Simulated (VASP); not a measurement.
Level of theory: PBE GGA, VASP's PBE PAW potentials (set 64) (plane waves; VASP 6.6.1).

VASP ran on this input.

### KPOINTS
```
Automatic mesh
0
Gamma
7 7 7
0 0 0
```

INCAR:
```
# general
SYSTEM   = CdTe
PREC     = Accurate
ENCUT    = 400   # plane-wave cut-off (eV)
LREAL    = .False.
LASPH    = .True.

# electronic loop
EDIFF    = 1E-8   # SCF stop (eV)
NELM     = 100   # most electronic steps
ALGO     = Normal   # blocked Davidson
LMAXMIX  = 4   # l cut-off of mixed one-centre charges

# smearing
ISMEAR   = 0   # Gaussian
SIGMA    = 0.01   # width (eV)

# functional
GGA      = PE   # PBE

# output
LWAVE    = .False.
LCHARG   = .False.

# other
LEPSILON = .True.
```

### POSCAR
```
CdTe
1
    0.0000000000     3.3688989097     3.3688989097
    3.3688989097     0.0000000000     3.3688989097
    3.3688989097     3.3688989097     0.0000000000
Cd Te
1 1
Direct
  0.0000000000   0.0000000000   0.0000000000
  0.2500000000   0.2500000000   0.2500000000
```

POTCAR, in this order: Cd Te (PBE.64 set). Program: vasp_std.

The run wrote:

### OUTCAR
```
 ion  position               nearest neighbor table
   1  0.000  0.000  0.000-   2 2.92   2 2.92   2 2.92   2 2.92
   2  0.250  0.250  0.250-   1 2.92   1 2.92   1 2.92   1 2.92
  LATTYP: Found a face centered cubic cell.
 ALAT       =     6.7377978194
 Subroutine PRICEL returns:
 Original cell was already a primitive cell.
 Subroutine GETGRP returns: Found 24 space group operations
The static configuration has the point symmetry T_d .
The dynamic configuration has the point symmetry T_d .
 Subroutine INISYM returns: Found 24 space group operations
 Subroutine IBZKPT returns following result:
 Found     20 irreducible k-points:

 Following reciprocal coordinates:
            Coordinates               Weight
  0.000000  0.000000  0.000000      1.000000
  0.142857  0.000000  0.000000      8.000000
  0.285714  0.000000  0.000000      8.000000
  0.428571  0.000000  0.000000      8.000000
  0.142857  0.142857  0.000000      6.000000
  0.285714  0.142857  0.000000     24.000000
  0.428571  0.142857  0.000000     24.000000
 -0.428571  0.142857  0.000000     24.000000
 -0.285714  0.142857  0.000000     24.000000
 -0.142857  0.142857  0.000000     12.000000
  0.285714  0.285714  0.000000      6.000000
  0.428571  0.285714  0.000000     24.000000
 -0.428571  0.285714  0.000000     24.000000
 -0.285714  0.285714  0.000000     12.000000
  0.428571  0.428571  0.000000      6.000000
 -0.428571  0.428571  0.000000     12.000000
  0.428571  0.285714  0.142857     24.000000
 -0.428571  0.285714  0.142857     48.000000
 -0.428571  0.428571  0.142857     24.000000
 -0.285714  0.428571  0.142857     24.000000
 Subroutine IBZKPT_HF returns following result:
   k-points           NKPTS =     20   k-points in BZ     NKDIM =     20   number of bands    NBANDS=     13
   number of dos      NEDOS =    301   number of ions     NIONS =      2
   total plane-waves  NPLWV =  32768
...
```

OUTCAR:
```


 HEAD OF MICROSCOPIC STATIC DIELECTRIC TENSOR (INDEPENDENT PARTICLE, excluding Hartree and local field effects)
 ------------------------------------------------------
          23.136918    -0.000000    -0.000000
           0.000000    23.136918     0.000000
           0.000000     0.000000    23.136918
 ------------------------------------------------------

 MACROSCOPIC STATIC DIELECTRIC TENSOR (including local field effects in DFT)
 ------------------------------------------------------
          22.875219     0.000000     0.000000
           0.000000    22.875219    -0.000000
           0.000000    -0.000000    22.875219
 ------------------------------------------------------

 PIEZOELECTRIC TENSOR (including local field effects)  for field in x, y, z        (e  Angst)
          XX          YY          ZZ          XY          YZ          ZX
  --------------------------------------------------------------------------------
  x    -0.00000    -0.00000     0.00000     0.00000    -4.11978    -0.00000
  y     0.00000     0.00000    -0.00000     0.00000    -0.00000    -4.11978
  z    -0.00000     0.00000     0.00000    -4.11978     0.00000     0.00000

 PIEZOELECTRIC TENSOR (including local field effects)  for field in x, y, z        (C/m^2)
          XX          YY          ZZ          XY          YZ          ZX
  --------------------------------------------------------------------------------
  x    -0.00000    -0.00000     0.00000     0.00000    -0.86316    -0.00000
  y     0.00000     0.00000    -0.00000     0.00000    -0.00000    -0.86316
  z    -0.00000     0.00000     0.00000    -0.86316     0.00000     0.00000

 BORN EFFECTIVE CHARGES (including local field effects) (in |e|, cummulative output)
 ---------------------------------------------------------------------------------
 ion    1
    1     2.68436    -0.00000     0.00000
    2    -0.00000     2.68436     0.00000
    3    -0.00000    -0.00000     2.68436
 ion    2
    1    -2.68436     0.00000    -0.00000
    2     0.00000    -2.68436    -0.00000
    3     0.00000     0.00000    -2.68436
```
(Selected blocks of OUTCAR.)

### OUTCAR
```
 val. band max:        1.3643580394   @ k =   0.0000   0.0000   0.0000

 cond. band min:       1.7896849110   @ k =   0.0000   0.0000   0.0000


 Fermi energy:         1.4166586430

 k-point     1 :       0.0000    0.0000    0.0000
  band No.  band energies     occupation
      1      -9.2117      2.00000
      2      -6.5888      2.00000
      3      -6.5888      2.00000
      4      -6.5888      2.00000
      5      -6.4048      2.00000
      6      -6.4048      2.00000
      7       1.3644      2.00000
      8       1.3644      2.00000
      9       1.3644      2.00000
     10       1.7897      0.00000
     11       6.0222      0.00000
     12       6.0222      0.00000
     13       6.0222      0.00000

 k-point     2 :       0.1429    0.0000    0.0000
  band No.  band energies     occupation
      1      -9.1553      2.00000
      2      -6.5787      2.00000
      3      -6.5787      2.00000
      4      -6.5367      2.00000
      5      -6.4053      2.00000
      6      -6.4053      2.00000
      7       0.0165      2.00000
      8       1.2282      2.00000
      9       1.2282      2.00000
     10       2.8128      0.00000
     11       5.9751      0.00000
     12       6.2477      0.00000
     13       6.2477      0.00000

 k-point     3 :       0.2857    0.0000    0.0000
  band No.  band energies     occupation
      1      -9.0291      2.00000
      2      -6.5586      2.00000
      3      -6.5586      2.00000
      4      -6.4036      2.00000
      5      -6.4036      2.00000
      6      -6.3755      2.00000
      7      -1.3988      2.00000
      8       0.9599      2.00000
      9       0.9599      2.00000
     10       3.1515      0.00000
     11       6.5541      0.00000
     12       6.5541      0.00000
     13       6.8303      0.00000

 k-point     4 :       0.4286    0.0000    0.0000
  band No.  band energies     occupation
      1      -8.9298      2.00000
      2      -6.5455      2.00000
      3      -6.5455      2.00000
...
```

The dielectric response is not converged in the k-mesh: the Γ-centred 7×7×7 mesh gives too much weight to the small direct gap at Γ, so the dielectric constant of about 23 is far too large and is no property of CdTe. The piezoelectric tensor and Born charges come from the same response and aren't reliable either. Unless said otherwise, spin-orbit coupling is left out, though it shifts the bands of the heavy elements here.

The compound is CdTe in the zinc blende structure. This cell is one point of a volume scan, at 1.06 of the reference volume.
